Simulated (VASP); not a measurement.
These are LDA (Ceperley-Alder, Perdew-Zunger), VASP's LDA PAW potentials (set 64) (plane waves; VASP) values and carry that method's errors.

The input files of a VASP run:

**INCAR**
```
SYSTEM = TiB2
PREC = Accurate; ENCUT = 620; LREAL = F
LASPH = T
EDIFF = 1E-6; NELM = 100; ALGO = Normal
LMAXMIX = 4
ISMEAR = 1; SIGMA = 0.1
IBRION = 2; NSW = 40; ISIF = 3
EDIFFG = -0.02; PSTRESS = 450
LWAVE = F; LCHARG = F
```

**KPOINTS**
```
Regular mesh
0
gamma
 12 12 10
0 0 0
```

POSCAR:
```
TiB2
1
    1.4428065343    -2.4990142655    -0.0000000000
    1.4428065343     2.4990142655     0.0000000000
    0.0000000000     0.0000000000     2.9975658969
Ti B
1 2
Direct
  0.0000000000   0.0000000000   1.0000000000
  0.3333330000   0.6666670000   0.5000000000
  0.6666670000   0.3333330000   0.5000000000
```

POTCAR, in this order: Ti_sv B (LDA.64 set). Program: vasp_std.

Task: Predict the energy per atom (σ→0) and band gap (on the k-mesh).

Result: 
The energy per atom (σ→0) is -8848 meV/atom and the band gap (on the k-mesh) is none (metal, semimetal or under 0.01 eV). The pressure is 45.31 GPa, close to the 45 GPa that PSTRESS sets.

OSZICAR:
```
...
DAV:   7    -0.265304546552E+02   -0.46128E-01   -0.13748E+00  3192   0.142E+01    0.444E+00
DAV:   8    -0.265458426614E+02   -0.15388E-01   -0.16188E-01  4434   0.372E+00    0.600E-01
DAV:   9    -0.265440678294E+02    0.17748E-02   -0.24727E-02  3625   0.210E+00    0.233E-01
DAV:  10    -0.265437111872E+02    0.35664E-03   -0.39254E-03  3544   0.102E+00    0.138E-01
DAV:  11    -0.265436007991E+02    0.11039E-03   -0.26158E-04  3464   0.210E-01    0.454E-02
DAV:  12    -0.265435954565E+02    0.53427E-05   -0.20008E-05  3538   0.549E-02    0.111E-02
DAV:  13    -0.265435956796E+02   -0.22309E-06   -0.29243E-06  3177   0.194E-02
   1 F= -.20472354E+02 E0= -.20472372E+02  d E =-.204724E+02
```

The compound is TiB2 in the AlB2 type structure. It was relaxed first under an external pressure of 45 GPa. With PSTRESS set, F and E0 in the last line of OSZICAR include the pressure–volume term, while the energy per atom above leaves it out.
